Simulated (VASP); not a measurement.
# Si8BC8N in VASP: further runs

Runs on Si8BC8N. Level: PBE. Tasks: single point.

Everything below comes from runs of VASP 6.6.1. Logs are shortened: lines on timing, memory, paths and dates and some standing lists are left out, and cuts for length are marked.

### 1 The cell of the first run

The cell holds a disordered packing, 18 atoms: a = 5.587 Å, b = 5.720 Å, c = 6.073 Å, α = 90.21°, β = 90.81°, γ = 92.30°.

### 2 Single point, PBE

File INCAR:

```
PREC     = Accurate       # precision mode
ENCUT    = 520            # plane-wave cutoff, eV
EDIFF    = 1E-7           # SCF threshold, eV
ISMEAR   = -1             # smearing method
SIGMA    = 0.1379         # smearing width, eV
LREAL    = Auto         
LASPH    = True           # aspherical terms in the spheres
NELM     = 100            # most SCF steps
ALGO     = Normal         # electronic algorithm
ISIF     = 2              # what is computed and relaxed
LWAVE    = False          # write WAVECAR
LCHARG   = True           # write CHGCAR
GGA      = PE             # functional
LELF     = True           # ELF
LVHAR    = True         
NBANDS   = 51             # bands
ISYM     = 0
```

File KPOINTS:

```
Automatic mesh
0
Gamma
  1 1 1
  0.25 0.25 0.25
```

File POSCAR:

```
Si8BC8N
1.0
    5.5858750000     -0.1133160000     -0.0411110000
   -0.1133160000      5.7189320000     -0.0113280000
   -0.0411110000     -0.0113280000      6.0730380000
Si C B N
8 8 1 1
Direct
    0.6604654179      0.6627515657      0.6090075582
    0.3029728176      0.0967695633      0.0646967335
    1.0094147648      0.0053156291      0.3094878158
    0.5837044335      0.1946198148      0.4497206054
    0.7734745457      0.5290245837      0.1559479955
    0.2699337978      0.2953134803      0.6083946057
    0.2171508116      0.5322577431      0.0627805561
    0.6393719846      0.3167629359      0.8844999014
    0.7947903045     -0.0157182325      0.5883685510
    0.7361406883      0.8766655219      0.1607510684
    0.7209677867      0.9033287014      0.9282513322
    0.1484401407      0.0279390642      0.7899863324
    0.2142391199      0.7846550130      0.7485825309
    0.4759078756      0.9490687111      0.2605442447
    0.2677838535      0.6332616130      0.5753803038
    0.8911238624      0.0507261796      0.8082609757
    0.2768067202      0.7569276424      0.3386374789
    0.7719020018      0.4425787210      0.4351838725
```

Potentials or basis: VASP PAW PBE potentials, release 64 (Si, C, B, N).

On the command line:

```console
cat potpaw_PBE.64/Si/POTCAR potpaw_PBE.64/C/POTCAR potpaw_PBE.64/B/POTCAR potpaw_PBE.64/N/POTCAR > POTCAR
mpirun -np 1 vasp_std > vasp.out
```

OUTCAR:

```text
PREC = Accurate
   ENCUT = 520
   EDIFF = 1E-7
   ISMEAR = -1
   LREAL = Auto
   LASPH = True
   NELM = 100
   ISIF = 2
   GGA = PE
   ISYM = 0

 ion  position               nearest neighbor table
   1  0.660  0.663  0.609-  18 1.78   9 1.96  15 2.20  11 2.39   8 2.60   4 2.86   5 2.94   6 2.97

   2  0.303  0.097  0.065-  14 1.76  12 1.90   3 2.28   8 2.49   7 2.56  17 2.56   4 2.84   6 3.00

   3  0.009  0.005  0.309-  10 1.89   9 2.09  17 2.11   2 2.28   4 2.79   6 2.81   5 3.11
   4  0.584  0.195  0.450-  18 1.73  14 1.89   9 1.91   6 2.11   8 2.74   3 2.79   5 2.81   2 2.84
                             1 2.86
   5  0.773  0.529  0.156-  18 1.77  10 2.01   8 2.15   7 2.55  11 2.58   4 2.81   1 2.94   3 3.11

   6  0.270  0.295  0.608-  15 1.94  12 1.99   4 2.11   8 2.64   3 2.81   1 2.97   2 3.00   7 3.09

   7  0.217  0.532  0.063-  17 2.12  13 2.40   5 2.55   2 2.56   8 2.92   6 3.09
   8  0.639  0.317  0.884-   5 2.15  16 2.17  11 2.44   2 2.49   1 2.60   6 2.64   4 2.74   7 2.92

   9  0.795  0.984  0.588-  16 1.48   4 1.91   1 1.96   3 2.09
  10  0.736  0.877  0.161-  11 1.42  14 1.65   3 1.89   5 2.01
  11  0.721  0.903  0.928-  10 1.42  16 1.45   1 2.39   8 2.44   5 2.58
  12  0.148  0.028  0.790-  16 1.45  13 1.48   2 1.90   6 1.99
  13  0.214  0.785  0.749-  15 1.40  12 1.48   7 2.40
  14  0.476  0.949  0.261-  17 1.61  10 1.65   2 1.76   4 1.89
  15  0.268  0.633  0.575-  13 1.40  17 1.61   6 1.94   1 2.20
  16  0.891  0.051  0.808-  11 1.45  12 1.45   9 1.48   8 2.17
  17  0.277  0.757  0.339-  15 1.61  14 1.61   3 2.11   7 2.12   2 2.56
  18  0.772  0.443  0.435-   4 1.73   5 1.77   1 1.78

IMPORTANT INFORMATION: All symmetrisations will be switched off!
NOSYMM: (Re-)initialisation of all symmetry stuff for point group C_1.

----------------------------------------------------------------------------------------

                                     Primitive cell

  volume of cell :     193.9162

  direct lattice vectors                    reciprocal lattice vectors
     5.585875000 -0.113316000 -0.041111000     0.179103995  0.003551215  0.001219056
    -0.113316000  5.718932000 -0.011328000     0.003551215  0.174928881  0.000350333
    -0.041111000 -0.011328000  6.073038000     0.001219056  0.000350333  0.164671139

  length of vectors
     5.587175507  5.720065739  6.073187712     0.179143345  0.174965275  0.164676024

  position of ions in fractional coordinates (direct lattice)
     0.660465418  0.662751566  0.609007558
     0.302972818  0.096769563  0.064696733
     0.009414765  0.005315629  0.309487816
     0.583704434  0.194619815  0.449720605
     0.773474546  0.529024584  0.155947996
     0.269933798  0.295313480  0.608394606
[... 10 lines left out ...]
     0.276806720  0.756927642  0.338637479
     0.771902002  0.442578721  0.435183872

  ion indices of the primitive-cell ions
   primitive index   ion index
                 1           1
                 2           2
                 3           3
                 4           4
                 5           5
                 6           6
[... 10 lines left out ...]
                17          17
                18          18

----------------------------------------------------------------------------------------

 KPOINTS: Automatic mesh

Automatic generation of k-mesh.
 Grid dimensions read from file:
 generate k-points for:    1    1    1

 Generating k-lattice:

  Cartesian coordinates                     Fractional coordinates (reciprocal lattice)
     0.179103995  0.003551215  0.001219056     1.000000000 -0.000000000  0.000000000
     0.003551215  0.174928881  0.000350333    -0.000000000  1.000000000  0.000000000
     0.001219056  0.000350333  0.164671139    -0.000000000 -0.000000000  1.000000000

  Length of vectors
     0.179143345  0.174965275  0.164676024

  Shift w.r.t. Gamma in fractional coordinates (k-lattice)
     0.250000000  0.250000000  0.250000000

 Subroutine IBZKPT returns following result:
 ===========================================

 Found      1 irreducible k-points:

 Following reciprocal coordinates:
            Coordinates               Weight
  0.250000  0.250000  0.250000      2.000000
   k-points           NKPTS =      1   k-points in BZ     NKDIM =      1   number of bands    NBANDS=     51
   number of dos      NEDOS =    301   number of ions     NIONS =     18
   total plane-waves  NPLWV =  96768
   dimension x,y,z NGX =    42 NGY =   48 NGZ =   48
   dimension x,y,z NGXF=    84 NGYF=   96 NGZF=   96
   ions per type =               8   8   1   1
   NGX,Y,Z   is equivalent  to a cutoff of  12.50, 13.95, 13.14 a.u.
   NGXF,Y,Z  is equivalent  to a cutoff of  24.99, 27.90, 26.28 a.u.
 SYSTEM =  unknown system
   PREC   = accura    normal or accurate (medium, high low for compatibility)
   ISTART =      0    job   : 0-new  1-cont  2-samecut
   ICHARG =      2    charge: 1-file 2-atom 10-const
   ISPIN  =      1    spin polarized calculation?
   LNONCOLLINEAR =      F non collinear calculations
   LSORBIT =      F    spin-orbit coupling
   LASPH  =      T    aspherical Exc in radial PAW
   ENCUT  =  520.0 eV  38.22 Ry    6.18 a.u.  10.39 10.64 11.29*2*pi/ulx,y,z
   NELM   =    100;   NELMIN=  2; NELMDL= -5     # of ELM steps
   EDIFF  = 0.1E-06   stopping-criterion for ELM
   LREAL  =      T    real-space projection
   EDIFFG = 0.1E-05   stopping-criterion for IOM
   NSW    =      0    number of steps for IOM
   IBRION =     -1    ionic relax: 0-MD 1-quasi-New 2-CG
   NFREE  =      0    steps in history (QN), initial steepest desc. (CG)
   ISIF   =      2    stress and relaxation
   ISYM   =      0    0-nonsym 1-usesym 2-fastsym
   POTIM  = 0.5000    time-step for ionic-motion
   TEBEG  =    0.0;   TEEND  =   0.0 temperature during run
   PSTRESS=    0.0 pullay stress
   NELECT =      72.0000    total number of electrons
   NUPDOWN=      -1.0000    fix difference up-down
   EMIN   =  10.00;   EMAX   =-10.00  energy-range for DOS
   EFERMI =   0.00;   METHOD = LEGACY
   ISMEAR =    -1;   SIGMA  =   0.14  broadening in eV -4-tet -1-fermi 0-gaus
   EFERMI_NEDOS =   21; number of points for ismear=-14 and -15
   IALGO  =     38    algorithm
   IMIX   =      4    mixing-type and parameters
     AMIX     =   0.40;   BMIX     =  1.00
     AMIX_MAG =   1.60;   BMIX_MAG =  1.00
  volume/ion in A,a.u.               =      10.77        72.70
  Fermi-wavevector in a.u.,A,eV,Ry     =   1.176651  2.223548 18.837367  1.384507
  Thomas-Fermi vector in A             =   2.313011
   LORBIT       =      0    0 simple, 1 ext, 2 COOP (PROOUT), +10 PAW based schemes
   GGA     = PE    functional components
   LHFCALC =     F    Hartree Fock is set to
   AEXX    =    0.0000 exact exchange contribution
   IVDW    =     0    specifies the selected vdW correction
   LEPSILON=     F    determine dielectric tensor
   LRPA    =     F    only Hartree local field effects (RPA)
 non-spin polarized calculation
  energy-cutoff  :      520.00
  volume of cell :      193.92
 maximum number of plane-waves:      5218
 NGX is ok and might be reduce to    42
   NGX = 21   NGY = 21   NGZ = 23

 number of electron      72.0000000 magnetization

 Free energy of the ion-electron system (eV)
  ---------------------------------------------------
  ext. energy  EPLUGINS =         0.00000000
  ---------------------------------------------------
  free energy    TOTEN  =      -119.81648229 eV

  energy without entropy =     -119.71236931  energy(sigma->0) =     -119.76442580

 E-fermi :   8.1849     XC(G=0): -11.1289

 val. band max:        7.7444368011   @ k =   0.2500   0.2500   0.2500
 cond. band min:       8.6157330166   @ k =   0.2500   0.2500   0.2500
 fundamental gap:      0.8712962155
 Fermi energy:         8.1848883529

 k-point     1 :       0.2500    0.2500    0.2500
  band No.  band energies     occupation
      1      -9.7600      2.00000
      2      -9.1922      2.00000
      3      -7.7428      2.00000
      4      -7.2933      2.00000
      5      -5.7456      2.00000
      6      -4.8631      2.00000
[... 40 lines left out ...]
     47      12.5477      0.00000
     48      12.6919      0.00000
 [bands above 48 left out]

------------------------ aborting loop because EDIFF is reached ----------------------------------------

  FORCE on cell =-STRESS in cart. coord.  units (eV):
  Direction    XX          YY          ZZ          XY          YZ          ZX
  --------------------------------------------------------------------------------------
  -------------------------------------------------------------------------------------
  Total       12.6826913     -5.4632647     25.2354088      6.0450171      2.7425167      2.1837938
  in kB      104.7871306    -45.1386713    208.5003906     49.9452349     22.6592646     18.0429752
  external PRESSURE =      89.3829500 kB  Pullay stress =       0.0000000 kB

 VOLUME and BASIS-vectors are now :
 -----------------------------------------------------------------------------
  energy-cutoff  :      520.00
  volume of cell :      193.92
      direct lattice vectors                 reciprocal lattice vectors
     5.585875000 -0.113316000 -0.041111000     0.179103995  0.003551215  0.001219056
    -0.113316000  5.718932000 -0.011328000     0.003551215  0.174928881  0.000350333
    -0.041111000 -0.011328000  6.073038000     0.001219056  0.000350333  0.164671139

 POSITION                                       TOTAL-FORCE (eV/Angst)
 -----------------------------------------------------------------------------------
      3.58914      3.70849      3.66387        -0.083537      1.052871      2.365022
      1.67874      0.51835      0.37935        -0.324485      2.462495     -2.481653
      0.03926      0.02583      1.87908        -1.398875     -0.713373      2.165963
      3.21996      1.04178      2.70497         1.516928     -2.614943      0.089681
      4.25417      2.93604      0.90929         2.018113      1.859374      1.192919
      1.44934      1.65140      3.68036        -1.788055      0.731961      1.223379
[... 10 lines left out ...]
      1.44651      4.29362      2.03660         0.763611     -0.407134     -0.798684
      4.24371      2.43868      2.60614        -0.538028      1.348069     -1.471215
 -----------------------------------------------------------------------------------
    total drift:                                0.023549      0.023261      0.015297

  FREE ENERGIE OF THE ION-ELECTRON SYSTEM (eV)
  ---------------------------------------------------
  free  energy   TOTEN  =      -119.8164822945 eV

  energy  without entropy=     -119.7123693064  energy(sigma->0) =     -119.76442580
```

Wall time 74 s (1 thread of Intel Xeon 8259CL, shared host); peak memory 0.29 GiB.

What came out:

- Free energy: -119.8165 eV
- Pressure: 8.9 GPa
- Largest force: 4.113 eV/Å

Forces on the atoms (eV/Å):
```
Si  -0.084  1.053  2.365
Si  -0.324  2.462 -2.482
Si  -1.399 -0.713  2.166
Si   1.517 -2.615  0.090
Si   2.018  1.859  1.193
Si  -1.788  0.732  1.223
Si  -1.114  1.368 -0.152
Si   0.085 -1.019 -1.548
C   -0.615 -0.613 -3.136
C   -2.256 -1.028 -0.535
C   -0.048  0.915  0.471
C    2.089 -0.385  0.708
C   -0.055 -1.690  1.490
C    3.662 -1.787  0.564
C    0.308  1.131  0.556
C   -2.221 -0.611 -0.703
B    0.764 -0.407 -0.799
N   -0.538  1.348 -1.471
```

Stress tensor (GPa, compression positive):
```
10.48  4.99  1.80
 4.99 -4.51  2.27
 1.80  2.27 20.85
```

Levels at points of the mesh, in eV from the Fermi level:
```tsv
k point	band 33	band 34	band 35	band 36	band 37	band 38	band 39	band 40
(0.25, 0.25, 0.25)	-1.46	-1.28	-0.76	-0.44	0.43	0.92	1.48	2.04
```

Caveat: the k points lie up to 1.13 Å⁻¹ apart; the atoms stand as in a frame of molecular dynamics.

### 3 Single point, PBE

File INCAR:

```
PREC = Accurate ; ENCUT = 520
EDIFF = 1E-7 ; ISMEAR = -1
SIGMA = 0.1379 ; LREAL = Auto
LASPH = T ; NELM = 80
ALGO = Normal ; ISIF = 2
LWAVE = F ; LCHARG = T
GGA = PE ; LELF = T
LVHAR = T ; ISYM = 0
NBANDS = 51
```

KPOINTS is that of step 2.

File POSCAR:

```
Si8BC8N
1.0
    5.5858750000     -0.1133160000     -0.0411110000
   -0.1133160000      5.7189320000     -0.0113280000
   -0.0411110000     -0.0113280000      6.0730380000
Si C B N
8 8 1 1
Direct
    0.6479597443      0.6826755372      0.6417522205
    0.2488469231      0.1345581417      0.0785243926
    1.0020246653     -0.0769565010      0.3157288778
    0.5864129487      0.1768895697      0.4415122757
    0.8116110674      0.5410420066      0.1415011838
    0.2875913189      0.2599498274      0.6396264733
    0.2096690333      0.5426650042      0.0543256954
    0.6601061118      0.2995126919      0.8412018008
    0.7656121241     -0.0617002531      0.5239534381
    0.7163529341      0.8478325891      0.1196747383
    0.6834955118      0.8838806323      0.8829674347
    0.1300555731     -0.0129104800      0.8154542199
    0.1930988345      0.7328714542      0.7665804913
    0.4577523368      0.8940650224      0.2314091604
    0.1721594049      0.6157079999      0.5705127130
    0.8353414277      0.0247758230      0.7637445018
    0.2685711985      0.7235984356      0.3502678814
    0.7502342138      0.4127652722      0.4109272301
```

Potentials or basis: VASP PAW PBE potentials, release 64 (Si, C, B, N).

On the command line:

```console
cat potpaw_PBE.64/Si/POTCAR potpaw_PBE.64/C/POTCAR potpaw_PBE.64/B/POTCAR potpaw_PBE.64/N/POTCAR > POTCAR
mpirun -np 1 vasp_std > vasp.out
```

Run time: 70 s. Hardware: 1 thread of Intel Xeon 8259CL, shared host; peak memory 0.29 GiB.

It converged, with:

* Free energy: -118.8674 eV
* Pressure: 9.3 GPa
* Largest force: 5.527 eV/Å

Forces in eV/Å, atoms in the order of the input:
```
Si  -1.105 -3.385  0.440
Si   0.810 -0.860 -0.059
Si  -2.535  2.147 -0.927
Si  -1.644 -3.681 -2.674
Si  -1.483 -3.120  1.040
Si  -2.802  0.320  0.956
Si  -0.042  0.606 -0.547
Si   0.179  0.909  1.493
C    2.268  2.343  1.152
C   -3.084  0.159  0.354
C   -1.636 -1.753  4.052
C   -0.386  0.922 -1.903
C   -0.788  1.757  3.209
C    2.343  1.395 -0.796
C    3.137 -2.215  0.234
C    4.428  1.058 -2.263
B    0.911 -1.450 -1.528
N    1.428  4.849 -2.235
```

Stress tensor (GPa, compression positive):
```
 8.56  7.15  0.43
 7.15  3.39  1.05
 0.43  1.05 15.87
```

Levels at points of the mesh, in eV from the Fermi level:
```
           k point  band 32  band 33  band 34  band 35  band 36  band 37  band 38  band 39  band 40  band 41
(0.25, 0.25, 0.25)    -2.23    -1.87    -1.05    -0.79    -0.43     0.42     1.08     1.56     1.99     2.10
```

Caveat: the k points lie up to 1.13 Å⁻¹ apart; the atoms stand as in a frame of molecular dynamics.

### 4 Single point, PBE

File INCAR:

```
PREC = Accurate ; ENCUT = 520
EDIFF = 1E-6 ; ISMEAR = -1
SIGMA = 0.05 ; LREAL = Auto
LASPH = True ; NELM = 80
ALGO = Normal ; ISIF = 2
LWAVE = False ; LCHARG = True
GGA = PE ; LELF = True
LVHAR = True ; ISYM = 0
NBANDS = 51
```

KPOINTS is that of step 3.

File POSCAR:

```
Si8BC8N
1.0
    5.5858750000     -0.1133160000     -0.0411110000
   -0.1133160000      5.7189320000     -0.0113280000
   -0.0411110000     -0.0113280000      6.0730380000
Si C B N
8 8 1 1
Direct
    0.6553633212      0.6810184807      0.6161927883
    0.2371169820      0.1477963226      0.0715899280
   -0.0362095852      0.9394305492      0.2794451899
    0.5753696877      0.1739869815      0.4270060467
    0.7568722034      0.5294705859      0.1340524489
    0.3033742032      0.2937444864      0.6629229974
    0.1754794505      0.5717102250      0.0399250703
    0.6565010998      0.2596976877      0.8660255826
    0.7911929329      0.9589866438      0.5275058601
    0.6843172363      0.8447716944      0.1101503958
    0.6920625067      0.8747253366      0.8704064210
    0.1500210851      1.0135878462      0.7906231510
    0.2442392535      0.7784859640      0.7739297217
    0.4672707768      0.9509222106      0.2305088517
    0.2846285251      0.6369425814      0.5867183194
    0.8770299257      0.0180614304      0.7675290649
    0.2785286834      0.7579942525      0.3196354364
    0.7287906163      0.4453508579      0.4064825950
```

On the command line:

```console
cat potpaw_PBE.64/Si/POTCAR potpaw_PBE.64/C/POTCAR potpaw_PBE.64/B/POTCAR potpaw_PBE.64/N/POTCAR > POTCAR
mpirun -np 1 vasp_std > vasp.out
```

Run time: 62 s. Hardware: 1 thread of Intel Xeon 8259CL, shared host; peak memory 0.29 GiB.

Results (log left out):

| Quantity | Value |
| --- | --- |
| Free energy | -122.6456 eV |
| Pressure | 8.4 GPa |
| Largest force | 2.422 eV/Å |

Forces on the atoms (eV/Å):
```
Si  -1.198 -1.633 -0.181
Si   0.284  0.223 -0.079
Si   0.511 -0.041 -0.120
Si   0.181  0.028  0.493
Si   0.236 -0.780  0.645
Si  -0.943  0.265 -0.749
Si   0.683  0.583  0.251
Si   0.875 -0.354  0.093
C    0.722  1.398  1.212
C   -0.687  1.155  0.051
C    0.104 -0.710  1.888
C   -0.309  1.129  0.799
C   -1.317 -1.579  0.357
C    0.415 -1.119 -1.593
C    0.208  0.467 -0.711
C    0.632  0.803 -2.196
B   -0.325 -0.812  0.337
N   -0.071  0.977 -0.496
```

Stress tensor (GPa, compression positive):
```
10.65  6.58  0.77
 6.58 -1.01  1.46
 0.77  1.46 15.41
```

Levels at points of the mesh, in eV from the Fermi level:
```csv
k point,band 34,band 35,band 36,band 37,band 38,band 39
"(0.25, 0.25, 0.25)",-1.09,-0.70,-0.49,0.49,1.34,1.75
```

Caveat: the k points lie up to 1.13 Å⁻¹ apart; the atoms stand as in a frame of molecular dynamics.

### 5 Summary

```csv
cell,smearing,pressure (GPa),largest force (eV/Å)
"as given, atomic positions A",fermi-dirac 0.1379 eV,8.9,4.11
"as given, atomic positions B",fermi-dirac 0.1379 eV,9.3,5.53
"as given, atomic positions C",fermi-dirac 0.05 eV,8.4,2.42
```

Alike in all rows: task single point; level PBE; potentials or basis VASP PAW PBE potentials, release 64 (Si, C, B, N); no spin polarisation; k mesh 1 × 1 × 1, shifted; cutoff (eV) 520.

Caveats: all runs use coarse meshes; the atoms stand as in a frame of molecular dynamics.

Absolute energies hang on the potentials; compare differences alone.
